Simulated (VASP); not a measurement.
Computed with PBEsol GGA, VASP's PBE PAW potentials (set 64) (plane waves; VASP).

Input for VASP

### KPOINTS
```
Automatic mesh
0
Gamma
10 10 10
0 0 0
```

INCAR:
```
SYSTEM = Li2Se
PREC = Accurate
ENCUT = 400
EDIFF = 1E-6
NELM = 100
ALGO = Normal
LREAL = .FALSE.
LASPH = .TRUE.
ISMEAR = -1
SIGMA = 0.05
GGA = PS
LMAXMIX = 4
LWAVE = .FALSE.
LCHARG = .FALSE.
ISIF = 2
```

**POSCAR**
```
Li2Se
1.0
  0.0000000000   3.0000000000   3.0000000000
  3.0000000000   0.0000000000   3.0000000000
  3.0000000000   3.0000000000   0.0000000000
Li Se
2 1
Direct
  0.2500000000   0.2500000000   0.2500000000
  0.7500000000   0.7500000000   0.7500000000
  0.0000000000   0.0000000000   0.0000000000
```

POTCAR, in this order: Li_sv Se (PBE.64 set). Program: vasp_std.

Output of the run:

**OSZICAR**
```
       N       E                     dE             d eps       ncg     rms          rms(c)
DAV:   1     0.317268353835E+02    0.31727E+02   -0.51627E+03   940   0.986E+02
DAV:   2    -0.610163959107E+01   -0.37828E+02   -0.36151E+02  1138   0.167E+02
DAV:   3    -0.116655508358E+02   -0.55639E+01   -0.55497E+01  1782   0.501E+01
DAV:   4    -0.118330082150E+02   -0.16746E+00   -0.16733E+00  1250   0.102E+01
DAV:   5    -0.118358119494E+02   -0.28037E-02   -0.28036E-02  1466   0.118E+00    0.289E+00
DAV:   6    -0.116330941730E+02    0.20272E+00   -0.33683E-01  1004   0.254E+00    0.175E+00
DAV:   7    -0.116098451723E+02    0.23249E-01   -0.15263E-01  1248   0.190E+00    0.706E-01
DAV:   8    -0.116133027515E+02   -0.34576E-02   -0.17270E-02  1230   0.998E-01    0.184E-01
DAV:   9    -0.116132905938E+02    0.12158E-04   -0.10824E-03  1302   0.194E-01    0.937E-02
DAV:  10    -0.116134768766E+02   -0.18628E-03   -0.24496E-04  1024   0.113E-01    0.346E-02
DAV:  11    -0.116134746691E+02    0.22075E-05   -0.14536E-05  1298   0.313E-02    0.159E-02
DAV:  12    -0.116134734119E+02    0.12572E-05   -0.68404E-06  1038   0.169E-02    0.594E-03
DAV:  13    -0.116134738652E+02   -0.45331E-06   -0.82682E-07   666   0.799E-03
   1 F= -.11613474E+02 E0= -.11613474E+02  d E =-.876719E-11
```

**OUTCAR**
```
------------------------ aborting loop because EDIFF is reached ----------------------------------------
  FORCE on cell =-STRESS in cart. coord.  units (eV):
  Direction    XX          YY          ZZ          XY          YZ          ZX
  --------------------------------------------------------------------------------------
  Total       -0.8757972     -0.8757972     -0.8757972     -0.0000000      0.0000000     -0.0000000
  in kB      -25.9848587    -25.9848587    -25.9848587     -0.0000000      0.0000000     -0.0000000
  external PRESSURE =     -25.9848587 kB  Pullay stress =       0.0000000 kB
  volume of cell :       54.00
      direct lattice vectors                 reciprocal lattice vectors
     0.000000000  3.000000000  3.000000000    -0.166666667  0.166666667  0.166666667
     3.000000000  0.000000000  3.000000000     0.166666667 -0.166666667  0.166666667
     3.000000000  3.000000000  0.000000000     0.166666667  0.166666667 -0.166666667
 POSITION                                       TOTAL-FORCE (eV/Angst)
 -----------------------------------------------------------------------------------
      1.50000      1.50000      1.50000        -0.000000     -0.000000     -0.000000
      4.50000      4.50000      4.50000         0.000000      0.000000      0.000000
      0.00000      0.00000      0.00000        -0.000000      0.000000     -0.000000
 -----------------------------------------------------------------------------------
    total drift:                                0.000000      0.000000      0.000000
  FREE ENERGIE OF THE ION-ELECTRON SYSTEM (eV)
  ---------------------------------------------------
  free  energy   TOTEN  =       -11.6134738652 eV

  energy  without entropy=      -11.6134738652  energy(sigma->0) =      -11.61347387
```
(Selected blocks of OUTCAR.)

At this cut-off the stress carries a Pulay error, which pulls relaxed volumes low.

The structure is a typed Li2Se crystal (Fm-3m). The cell was not relaxed at this level.
